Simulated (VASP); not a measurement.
Output of a VASP run:

OSZICAR:
```
...
DAV:   5    -0.206156534889E+02    0.39558E-03   -0.68857E-04   840   0.153E-01    0.539E-02
DAV:   6    -0.206153595162E+02    0.29397E-03   -0.23316E-04   888   0.936E-02    0.225E-02
DAV:   7    -0.206152435251E+02    0.11599E-03   -0.98465E-05   872   0.600E-02    0.138E-02
DAV:   8    -0.206152024077E+02    0.41117E-04   -0.29360E-05   928   0.308E-02    0.829E-03
DAV:   9    -0.206151966273E+02    0.57804E-05   -0.64257E-06  1000   0.136E-02    0.202E-03
DAV:  10    -0.206151962528E+02    0.37448E-06   -0.53822E-07   928   0.451E-03    0.202E-03
DAV:  11    -0.206151962456E+02    0.72610E-08   -0.25993E-08   584   0.114E-03
   5 F= -.20615196E+02 E0= -.20615196E+02  d E =-.905760E-02
       N       E                     dE             d eps       ncg     rms          rms(c)
DAV:   1    -0.206470046966E+02   -0.31808E-01   -0.16169E+00   640   0.992E+00    0.109E+00
DAV:   2    -0.206244035710E+02    0.22601E-01   -0.89940E-02   736   0.205E+00    0.506E-01
DAV:   3    -0.206199533183E+02    0.44503E-02   -0.92407E-03   856   0.618E-01    0.245E-01
DAV:   4    -0.206181446412E+02    0.18087E-02   -0.39408E-03   824   0.418E-01    0.799E-02
DAV:   5    -0.206178459293E+02    0.29871E-03   -0.45831E-04   856   0.126E-01    0.444E-02
DAV:   6    -0.206176003578E+02    0.24557E-03   -0.17141E-04   872   0.771E-02    0.184E-02
DAV:   7    -0.206175034846E+02    0.96873E-04   -0.72822E-05   896   0.482E-02    0.116E-02
DAV:   8    -0.206174709218E+02    0.32563E-04   -0.21341E-05   912   0.247E-02    0.676E-03
DAV:   9    -0.206174663248E+02    0.45970E-05   -0.47509E-06  1032   0.111E-02    0.175E-03
DAV:  10    -0.206174660408E+02    0.28402E-06   -0.36325E-07   832   0.366E-03    0.158E-03
DAV:  11    -0.206174660300E+02    0.10789E-07   -0.27275E-08   576   0.110E-03
   6 F= -.20617466E+02 E0= -.20617466E+02  d E =-.113274E-01
       N       E                     dE             d eps       ncg     rms          rms(c)
DAV:   1    -0.206175242791E+02   -0.58238E-04   -0.31472E-03   640   0.438E-01    0.473E-02
DAV:   2    -0.206174813286E+02    0.42951E-04   -0.17075E-04   736   0.900E-02    0.223E-02
DAV:   3    -0.206174726143E+02    0.87143E-05   -0.18486E-05   864   0.273E-02    0.106E-02
DAV:   4    -0.206174686465E+02    0.39678E-05   -0.73014E-06   832   0.178E-02    0.367E-03
DAV:   5    -0.206174677930E+02    0.85349E-06   -0.97913E-07   880   0.556E-03    0.195E-03
DAV:   6    -0.206174670994E+02    0.69353E-06   -0.40622E-07   840   0.297E-03    0.788E-04
DAV:   7    -0.206174669009E+02    0.19855E-06   -0.16079E-07   720   0.196E-03    0.512E-04
DAV:   8    -0.206174668707E+02    0.30141E-07   -0.45983E-08   608   0.105E-03
   7 F= -.20617467E+02 E0= -.20617467E+02  d E =-.113282E-01
       N       E                     dE             d eps       ncg     rms          rms(c)
DAV:   1    -0.206174941124E+02   -0.27212E-04   -0.66997E-03   640   0.444E-01    0.609E-02
DAV:   2    -0.206175026558E+02   -0.85433E-05   -0.28929E-04   680   0.107E-01    0.252E-02
DAV:   3    -0.206174999165E+02    0.27393E-05   -0.92462E-06  1072   0.198E-02    0.172E-02
DAV:   4    -0.206174978799E+02    0.20366E-05   -0.10209E-05   752   0.185E-02    0.438E-03
DAV:   5    -0.206174977103E+02    0.16952E-06   -0.84033E-07   848   0.604E-03    0.237E-03
DAV:   6    -0.206174975175E+02    0.19280E-06   -0.35506E-07   800   0.337E-03    0.891E-04
DAV:   7    -0.206174974499E+02    0.67611E-07   -0.68113E-08   488   0.163E-03
   8 F= -.20617497E+02 E0= -.20617497E+02  d E =-.305792E-04
```

**OUTCAR**
```
------------------------ aborting loop because EDIFF is reached ----------------------------------------
  FORCE on cell =-STRESS in cart. coord.  units (eV):
  Direction    XX          YY          ZZ          XY          YZ          ZX
  --------------------------------------------------------------------------------------
  Total       -0.0176234     -0.0176234     -0.0108126      0.0000000      0.0000000      0.0000000
  in kB       -0.2882352     -0.2882352     -0.1768433      0.0000000      0.0000000      0.0000000
  external PRESSURE =      -0.2511045 kB  Pullay stress =       0.0000000 kB
  volume of cell :       97.96
      direct lattice vectors                 reciprocal lattice vectors
     1.855771794 -3.214291052 -0.000000000     0.269429680 -0.155555297  0.000000000
     1.855771794  3.214291052  0.000000000     0.269429680  0.155555297 -0.000000000
     0.000000000  0.000000000  8.211319677    -0.000000000 -0.000000000  0.121783104
 POSITION                                       TOTAL-FORCE (eV/Angst)
 -----------------------------------------------------------------------------------
      0.00000      0.00000      0.00000         0.000000     -0.000000      0.000000
      1.85577      1.07143      1.44791         0.000000      0.000000      0.003508
      1.85577     -1.07143      6.76341        -0.000000     -0.000000     -0.003508
 -----------------------------------------------------------------------------------
    total drift:                                0.000000     -0.000000      0.000000
  FREE ENERGIE OF THE ION-ELECTRON SYSTEM (eV)
  ---------------------------------------------------
  free  energy   TOTEN  =       -20.6174974499 eV

  energy  without entropy=      -20.6174974499  energy(sigma->0) =      -20.61749745

 reached required accuracy - stopping structural energy minimisation
```
(Selected blocks of OUTCAR.)

POSCAR:
```
ZrS2
1
    1.8917814308    -3.2766615784     0.0000000000
    1.8917814308     3.2766615784     0.0000000000
    0.0000000000     0.0000000000     7.9016935414
Zr S
1 2
Direct
  0.0000000000   0.0000000000   0.0000000000
  0.3333330000   0.6666670000   0.1870523942
  0.6666670000   0.3333330000   0.8129476058
```

Question: Write an INCAR and KPOINTS that could have produced this output.

Answer: This is not unique; one that fits is the input of the run itself, revPBE GGA, plane waves, VASP's PBE PAW potentials (set 64).

**INCAR**
```
SYSTEM  =  ZrS2
PREC  =  Accurate; ENCUT  =  520; LREAL  =  .FALSE.
LASPH  =  .TRUE.
EDIFF  =  1E-7; NELM  =  100; ALGO  =  Normal
LMAXMIX  =  4
ISMEAR  =  0; SIGMA  =  0.05
GGA  =  RE
IBRION  =  2; NSW  =  30; ISIF  =  4
EDIFFG  =  -0.01
LWAVE  =  .FALSE.; LCHARG  =  .FALSE.
```

KPOINTS:
```
Automatic mesh
0
Gamma
7 7 3
0 0 0
```

POTCAR, in this order: Zr_sv S (PBE.64 set). Program: vasp_std.

Without a dispersion term in the relaxation, distances and binding between the weakly bound layers, chains or molecules are unreliable, and so is what depends on them.

The compound is ZrS2 in the 1T layered structure. This cell is one point of a volume scan, at 1.06 of the reference volume. Symmetry was kept, so distortions that lower it aren't found.
